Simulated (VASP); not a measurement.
A cell of SrS (rock salt) near equilibrium:

```
SrS
1.0
    0.00000     3.03117     3.03117
    3.03117     0.00000     3.03117
    3.03117     3.03117     0.00000
Sr S
1 1
Direct
  0.00000   0.00000   0.00000
  0.50000   0.50000   0.50000
```

Level of theory: PBE GGA, VASP's PBE PAW potentials (set 64) (plane waves; VASP).

| run | ΔE (meV/atom) | σxx | σyy | σzz | largest shear component, with its sign (GPa) | largest force (eV/Å) | gap (eV) |
|---|---|---|---|---|---|---|---|
| as it is | 0.0 | -0.01 | -0.01 | -0.01 | 0.00 | 0.000 | 2.50 |
| after one change | 1.9 | -1.48 | -0.28 | -0.28 | 0.00 | 0.000 | 2.52 |
Stress is in GPa, positive when the cell is compressed; gaps are those on the k-mesh, and 0.00 means metallic.

Q: Which change was made?
A) atom 2 (S) moved by -0.075 Å along z
B) uniaxial strain of +1.5 % along x
C) biaxial strain of -2.0 % in the yz plane
D) biaxial strain of -4.0 % in the yz plane

A: B, uniaxial strain of +1.5 % along x

The compound is SrS in the rock salt structure.
